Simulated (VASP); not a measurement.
Level of theory: PBE GGA, VASP's PBE PAW potentials (set 64) (plane waves; VASP).

VASP input:

**INCAR**
```
SYSTEM = Ho
PREC = Accurate
ENCUT = 300
EDIFF = 1E-6
NELM = 100
ALGO = Normal
LREAL = .FALSE.
LASPH = .TRUE.
ISMEAR = -1
SIGMA = 0.1
GGA = PE
LMAXMIX = 6
LWAVE = .FALSE.
LCHARG = .FALSE.
ISIF = 2
ISPIN = 2
MAGMOM = 4.0 4.0 4.0 4.0
LORBIT = 11
```

**KPOINTS**
```
Automatic mesh
0
Gamma
7 7 2
0 0 0
```

File POSCAR:
```
Ho
1.0
  3.5155100000   0.0000000000   0.0000000000
 -1.7577550000   3.0445200000   0.0000000000
  0.0000000000   0.0000000000  11.3111760000
Ho
4
Cart
 -0.0344941841  -0.0221580166   0.0022396128
  0.0615003319   0.0774038765   5.6705526858
  0.0147651420   2.0038787078   2.8315493104
  1.7159801947   0.9853954322   8.4624223909
```

POTCAR, in this order: Ho (PBE.64 set). Program: vasp_std.

The resulting files:

OSZICAR:
```
...
DAV:  12    -0.594721286581E+02   -0.11723E+02   -0.51939E+01 14056   0.783E+01    0.121E+02
DAV:  13    -0.326349925339E+02    0.26837E+02   -0.50828E+01 14360   0.358E+01    0.840E+01
DAV:  14    -0.644494865348E+02   -0.31814E+02   -0.70451E+01 16310   0.558E+01    0.120E+02
DAV:  15    -0.268926497187E+02    0.37557E+02   -0.45228E+00 17716   0.186E+01    0.758E+01
DAV:  16    -0.289741977831E+02   -0.20815E+01   -0.21260E+01 15518   0.441E+01    0.821E+01
DAV:  17    -0.267947621925E+02    0.21794E+01   -0.36353E+00 17836   0.188E+01    0.753E+01
DAV:  18    -0.253188409652E+02    0.14759E+01   -0.99244E-01 17666   0.102E+01    0.593E+01
DAV:  19    -0.252859249610E+02    0.32916E-01   -0.51536E+00 15926   0.245E+01    0.468E+01
DAV:  20    -0.260627806562E+02   -0.77686E+00   -0.35913E+00 17518   0.191E+01    0.511E+01
DAV:  21    -0.261256689085E+02   -0.62888E-01   -0.61827E-01 17990   0.626E+00    0.451E+01
DAV:  22    -0.246375682354E+02    0.14881E+01   -0.29854E+00 16854   0.308E+01    0.190E+01
DAV:  23    -0.247847834160E+02   -0.14722E+00   -0.79277E-01 17232   0.892E+00    0.255E+01
DAV:  24    -0.250378308329E+02   -0.25305E+00   -0.30401E-01 18682   0.631E+00    0.218E+01
DAV:  25    -0.253796809675E+02   -0.34185E+00   -0.87839E-01 17646   0.891E+00    0.222E+01
DAV:  26    -0.257914042781E+02   -0.41172E+00   -0.37600E-01 18568   0.454E+00    0.212E+01
DAV:  27    -0.259419884379E+02   -0.15058E+00   -0.31717E-01 16552   0.722E+00    0.180E+01
DAV:  28    -0.260387468586E+02   -0.96758E-01   -0.17328E-01 17668   0.772E+00    0.155E+01
DAV:  29    -0.260871594384E+02   -0.48413E-01   -0.11820E-01 18352   0.483E+00    0.135E+01
DAV:  30    -0.260243011422E+02    0.62858E-01   -0.65724E-02 18484   0.342E+00    0.124E+01
DAV:  31    -0.260113949927E+02    0.12906E-01   -0.25696E-02 20926   0.291E+00    0.115E+01
DAV:  32    -0.259886441188E+02    0.22751E-01   -0.25652E-02 19404   0.406E+00    0.102E+01
DAV:  33    -0.259695353497E+02    0.19109E-01   -0.31523E-02 18538   0.490E+00    0.914E+00
DAV:  34    -0.259659825458E+02    0.35528E-02   -0.36201E-02 18840   0.465E+00    0.835E+00
DAV:  35    -0.259800014246E+02   -0.14019E-01   -0.23500E-02 20744   0.289E+00    0.824E+00
DAV:  36    -0.259837740672E+02   -0.37726E-02   -0.10866E-02 21894   0.130E+00    0.824E+00
DAV:  37    -0.259875897297E+02   -0.38157E-02   -0.33953E-03 21880   0.144E+00    0.823E+00
DAV:  38    -0.259923507365E+02   -0.47610E-02   -0.95118E-03 20184   0.356E+00    0.815E+00
DAV:  39    -0.260064529944E+02   -0.14102E-01   -0.11276E-02 17544   0.382E+00    0.806E+00
DAV:  40    -0.260220576439E+02   -0.15605E-01   -0.71706E-03 18488   0.300E+00    0.792E+00
DAV:  41    -0.260323637567E+02   -0.10306E-01   -0.54151E-03 20806   0.194E+00    0.780E+00
DAV:  42    -0.260326788221E+02   -0.31507E-03   -0.48284E-03 21138   0.551E-01    0.783E+00
DAV:  43    -0.260314505500E+02    0.12283E-02   -0.21639E-03 20558   0.288E-01    0.788E+00
DAV:  44    -0.260301523833E+02    0.12982E-02   -0.59362E-04 21058   0.180E-01    0.791E+00
DAV:  45    -0.260332457978E+02   -0.30934E-02   -0.17308E-04 21200   0.365E-01    0.788E+00
DAV:  46    -0.260384794138E+02   -0.52336E-02   -0.31727E-04 20646   0.676E-01    0.781E+00
DAV:  47    -0.260421238658E+02   -0.36445E-02   -0.35341E-04 17988   0.830E-01    0.766E+00
DAV:  48    -0.260403904640E+02    0.17334E-02   -0.46288E-04 19074   0.646E-01    0.752E+00
DAV:  49    -0.260366906635E+02    0.36998E-02   -0.25830E-04 19014   0.360E-01    0.751E+00
DAV:  50    -0.260409018345E+02   -0.42112E-02   -0.19330E-04 17774   0.458E-01    0.749E+00
DAV:  51    -0.259162146453E+02    0.12469E+00   -0.14866E-01 16620   0.110E+01    0.707E+00
DAV:  52    -0.260342893103E+02   -0.11807E+00   -0.53738E-02 17542   0.489E+00    0.752E+00
DAV:  53    -0.260514959412E+02   -0.17207E-01   -0.23089E-02 18720   0.279E+00    0.788E+00
DAV:  54    -0.260538706742E+02   -0.23747E-02   -0.30982E-02 17286   0.363E+00    0.702E+00
DAV:  55    -0.260416727332E+02    0.12198E-01   -0.37270E-02 17970   0.473E+00    0.585E+00
DAV:  56    -0.260522380924E+02   -0.10565E-01   -0.66928E-02 17320   0.351E+00    0.793E+00
DAV:  57    -0.260373957803E+02    0.14842E-01   -0.34521E-02 18804   0.299E+00    0.562E+00
DAV:  58    -0.260424465296E+02   -0.50507E-02   -0.22888E-02 18984   0.248E+00    0.425E+00
DAV:  59    -0.260495584254E+02   -0.71119E-02   -0.65926E-03 20880   0.119E+00    0.429E+00
DAV:  60    -0.260499521842E+02   -0.39376E-03   -0.29198E-03 22264   0.527E-01    0.434E+00
DAV:  61    -0.260459559266E+02    0.39963E-02   -0.17469E-01 17340   0.465E+00    0.314E+00
DAV:  62    -0.260522940566E+02   -0.63381E-02   -0.27021E-02 18112   0.249E+00    0.251E+00
DAV:  63    -0.260657203728E+02   -0.13426E-01   -0.12892E-02 18240   0.260E+00    0.269E+00
DAV:  64    -0.260689178045E+02   -0.31974E-02   -0.12463E-02 17296   0.246E+00    0.277E+00
DAV:  65    -0.260757771342E+02   -0.68593E-02   -0.13318E-02 17054   0.217E+00    0.260E+00
DAV:  66    -0.260750877832E+02    0.68935E-03   -0.36643E-02 16728   0.319E+00    0.146E+00
DAV:  67    -0.260906382295E+02   -0.15550E-01   -0.14170E-02 18376   0.228E+00    0.126E+00
DAV:  68    -0.260971186310E+02   -0.64804E-02   -0.82231E-03 20080   0.165E+00    0.137E+00
DAV:  69    -0.260987768129E+02   -0.16582E-02   -0.32511E-03 20368   0.129E+00    0.102E+00
DAV:  70    -0.261028686510E+02   -0.40918E-02   -0.26462E-03 20240   0.108E+00    0.894E-01
DAV:  71    -0.261108063871E+02   -0.79377E-02   -0.94247E-03 17876   0.242E+00    0.758E-01
DAV:  72    -0.261173773135E+02   -0.65709E-02   -0.91667E-03 18786   0.209E+00    0.577E-01
DAV:  73    -0.261227962526E+02   -0.54189E-02   -0.88415E-03 18908   0.182E+00    0.641E-01
DAV:  74    -0.261253779942E+02   -0.25817E-02   -0.30976E-03 20936   0.659E-01    0.698E-01
DAV:  75    -0.261243150032E+02    0.10630E-02   -0.15699E-03 19832   0.331E-01    0.755E-01
DAV:  76    -0.261239420397E+02    0.37296E-03   -0.51615E-04 20538   0.336E-01    0.774E-01
DAV:  77    -0.261240249197E+02   -0.82880E-04   -0.20704E-04 21936   0.107E-01    0.791E-01
DAV:  78    -0.261239103324E+02    0.11459E-03   -0.14997E-04 16260   0.482E-02    0.759E-01
DAV:  79    -0.261244236082E+02   -0.51328E-03   -0.29684E-05 16570   0.995E-02    0.764E-01
DAV:  80    -0.261242048108E+02    0.21880E-03   -0.13283E-05 14416   0.368E-02    0.760E-01
DAV:  81    -0.261242119402E+02   -0.71294E-05   -0.68137E-05 15956   0.170E-01    0.804E-01
DAV:  82    -0.261238957890E+02    0.31615E-03   -0.48976E-05 16132   0.154E-01    0.806E-01
DAV:  83    -0.261229494829E+02    0.94631E-03   -0.13083E-04 16182   0.293E-01    0.774E-01
DAV:  84    -0.261232209800E+02   -0.27150E-03   -0.13080E-05 15916   0.347E-02    0.769E-01
DAV:  85    -0.261222910637E+02    0.92992E-03   -0.11160E-04 16582   0.305E-01    0.781E-01
DAV:  86    -0.261242496793E+02   -0.19586E-02   -0.81817E-04 17922   0.103E+00    0.727E-01
DAV:  87    -0.261204647020E+02    0.37850E-02   -0.13943E-03 17604   0.832E-01    0.750E-01
DAV:  88    -0.261163972121E+02    0.40675E-02   -0.34753E-03 16088   0.927E-01    0.843E-01
DAV:  89    -0.261148104228E+02    0.15868E-02   -0.31485E-03 16042   0.697E-01    0.855E-01
DAV:  90    -0.261158650697E+02   -0.10546E-02   -0.11543E-03 19998   0.397E-01    0.880E-01
DAV:  91    -0.261163078549E+02   -0.44279E-03   -0.10271E-03 18462   0.485E-01    0.888E-01
DAV:  92    -0.261152057319E+02    0.11021E-02   -0.18797E-03 16290   0.522E-01    0.916E-01
DAV:  93    -0.261145523945E+02    0.65334E-03   -0.28832E-03 16082   0.659E-01    0.940E-01
DAV:  94    -0.261138677550E+02    0.68464E-03   -0.44203E-03 16550   0.765E-01    0.906E-01
DAV:  95    -0.261130967008E+02    0.77105E-03   -0.99824E-03 16722   0.114E+00    0.880E-01
DAV:  96    -0.261140979689E+02   -0.10013E-02   -0.13891E-02 15602   0.146E+00    0.102E+00
DAV:  97    -0.261175415504E+02   -0.34436E-02   -0.39872E-03 20336   0.648E-01    0.892E-01
DAV:  98    -0.261184968008E+02   -0.95525E-03   -0.61505E-04 19674   0.294E-01    0.815E-01
DAV:  99    -0.261184053548E+02    0.91446E-04   -0.23702E-04 20184   0.772E-02    0.812E-01
DAV: 100    -0.261183195476E+02    0.85807E-04   -0.37452E-05 19128   0.267E-02
   1 F= -.26118320E+02 E0= -.25848951E+02  d E =-.538736E+00  mag=    14.6313
```

### OUTCAR
```
------------------------ aborting loop EDIFF was not reached (unconverged)  ----------------------------
  FORCE on cell =-STRESS in cart. coord.  units (eV):
  Direction    XX          YY          ZZ          XY          YZ          ZX
  --------------------------------------------------------------------------------------
  Total        2.1799651      2.1864851      2.9038279      0.0936195     -0.1646516      0.0476636
  in kB       28.8499583     28.9362451     38.4296591      1.2389735     -2.1790215      0.6307868
  external PRESSURE =      32.0719542 kB  Pullay stress =       0.0000000 kB
  volume of cell :      121.06
      direct lattice vectors                 reciprocal lattice vectors
     3.515510000  0.000000000  0.000000000     0.284453749  0.164229501  0.000000000
    -1.757755000  3.044520000  0.000000000     0.000000000  0.328459002  0.000000000
     0.000000000  0.000000000 11.311176000     0.000000000  0.000000000  0.088408137
 POSITION                                       TOTAL-FORCE (eV/Angst)
 -----------------------------------------------------------------------------------
      1.72326      3.02236      0.00224         0.032021      0.008042     -0.074486
      0.06150      0.07740      5.67055        -0.062283     -0.080079     -0.082785
      0.01477      2.00388      2.83155        -0.006611      0.031940      0.000200
      1.71598      0.98540      8.46242         0.036873      0.040098      0.157071
 -----------------------------------------------------------------------------------
    total drift:                               -0.006209     -0.002606     -0.000380
  FREE ENERGIE OF THE ION-ELECTRON SYSTEM (eV)
  ---------------------------------------------------
  free  energy   TOTEN  =       -26.1183195476 eV

  energy  without entropy=      -25.5795831678  energy(sigma->0) =      -25.84895136

 total charge

# of ion       s       p       d       f       tot
--------------------------------------------------
    1        2.123   5.692   0.434  10.330  18.579
    2        2.124   5.691   0.436  10.304  18.555
    3        2.126   5.692   0.426  10.347  18.591
    4        2.127   5.691   0.451  10.301  18.571
--------------------------------------------------
tot          8.501  22.766   1.747  41.282  74.296

 magnetization (x)

# of ion       s       p       d       f       tot
--------------------------------------------------
    1        0.005  -0.019   0.060   3.446   3.491
    2        0.005  -0.019   0.057   3.468   3.511
    3        0.005  -0.019   0.051   3.428   3.464
    4        0.005  -0.016   0.066   3.501   3.555
--------------------------------------------------
tot          0.019  -0.073   0.234  13.842  14.022
```
(Selected blocks of OUTCAR.)

### stdout
```
...
DAV:  81    -0.261242119402E+02   -0.71294E-05   -0.68137E-05 15956   0.170E-01    0.804E-01
DAV:  82    -0.261238957890E+02    0.31615E-03   -0.48976E-05 16132   0.154E-01    0.806E-01
DAV:  83    -0.261229494829E+02    0.94631E-03   -0.13083E-04 16182   0.293E-01    0.774E-01
DAV:  84    -0.261232209800E+02   -0.27150E-03   -0.13080E-05 15916   0.347E-02    0.769E-01
DAV:  85    -0.261222910637E+02    0.92992E-03   -0.11160E-04 16582   0.305E-01    0.781E-01
DAV:  86    -0.261242496793E+02   -0.19586E-02   -0.81817E-04 17922   0.103E+00    0.727E-01
DAV:  87    -0.261204647020E+02    0.37850E-02   -0.13943E-03 17604   0.832E-01    0.750E-01
DAV:  88    -0.261163972121E+02    0.40675E-02   -0.34753E-03 16088   0.927E-01    0.843E-01
DAV:  89    -0.261148104228E+02    0.15868E-02   -0.31485E-03 16042   0.697E-01    0.855E-01
DAV:  90    -0.261158650697E+02   -0.10546E-02   -0.11543E-03 19998   0.397E-01    0.880E-01
DAV:  91    -0.261163078549E+02   -0.44279E-03   -0.10271E-03 18462   0.485E-01    0.888E-01
DAV:  92    -0.261152057319E+02    0.11021E-02   -0.18797E-03 16290   0.522E-01    0.916E-01
DAV:  93    -0.261145523945E+02    0.65334E-03   -0.28832E-03 16082   0.659E-01    0.940E-01
DAV:  94    -0.261138677550E+02    0.68464E-03   -0.44203E-03 16550   0.765E-01    0.906E-01
DAV:  95    -0.261130967008E+02    0.77105E-03   -0.99824E-03 16722   0.114E+00    0.880E-01
DAV:  96    -0.261140979689E+02   -0.10013E-02   -0.13891E-02 15602   0.146E+00    0.102E+00
DAV:  97    -0.261175415504E+02   -0.34436E-02   -0.39872E-03 20336   0.648E-01    0.892E-01
DAV:  98    -0.261184968008E+02   -0.95525E-03   -0.61505E-04 19674   0.294E-01    0.815E-01
DAV:  99    -0.261184053548E+02    0.91446E-04   -0.23702E-04 20184   0.772E-02    0.812E-01
DAV: 100    -0.261183195476E+02    0.85807E-04   -0.37452E-05 19128   0.267E-02

 -----------------------------------------------------------------------------
|                                                                             |
|           W    W    AA    RRRRR   N    N  II  N    N   GGGG   !!!           |
|           W    W   A  A   R    R  NN   N  II  NN   N  G    G  !!!           |
|           W    W  A    A  R    R  N N  N  II  N N  N  G       !!!           |
|           W WW W  AAAAAA  RRRRR   N  N N  II  N  N N  G  GGG   !            |
|           WW  WW  A    A  R   R   N   NN  II  N   NN  G    G                |
|           W    W  A    A  R    R  N    N  II  N    N   GGGG   !!!           |
|                                                                             |
|     The electronic self-consistency was not achieved in the given           |
|     number of steps (NELM). The forces and other quantities evaluated       |
|     might not be reliable so examine the results carefully. If you find     |
|     spurious results, we suggest increasing NELM, if you were close to      |
|     convergence or switching to a different ALGO or adjusting the           |
|     density mixing parameters otherwise.                                    |
|                                                                             |
 -----------------------------------------------------------------------------

   1 F= -.26118320E+02 E0= -.25848951E+02  d E =-.538736E+00  mag=    14.6313
```

Convergence was not reached.

At this cut-off the stress carries a Pulay error, which pulls relaxed volumes low.

The structure was generated: Ho was put into an ordered model structure, which need not be its known phase. The cell was not relaxed at this level, atoms are displaced from their ideal sites.
